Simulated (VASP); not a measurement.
Data:

```yaml
crystal:
  lattice:
    - [2.01160, -3.48419, 0.00000]
    - [2.01160, 3.48419, 0.00000]
    - [0.00000, 0.00000, 5.50692]
  atoms:
    - { symbol: Mn, position: [0.00000, 0.00000, 0.50000], spin: 2.9 }
    - { symbol: Mn, position: [0.00000, 0.00000, 0.00000], spin: 2.9 }
    - { symbol: Sb, position: [0.33333, 0.66667, 0.25000], spin: -0.1 }
    - { symbol: Sb, position: [0.66667, 0.33333, 0.75000], spin: -0.1 }
```

Computed with optB86b-vdW, VASP's PBE PAW potentials (set 64) (plane waves; VASP). Settings: 520 eV cut-off, Gaussian smearing of 0.050 eV, potentials Mn_pv Sb.

Unless said otherwise, spin-orbit coupling is left out, though it shifts the bands of the heavy elements here.

### Question
What does the run give for the cell moment, band gap (along the path) with the smallest direct gap where there is one?

### Answer

The band gap (along the path) is none (metal, semimetal or under 0.01 eV) and the cell moment comes out as 5.84 μB.

The compound is MnSb in the NiAs type structure. It was relaxed first, which changed the volume by -10 %.
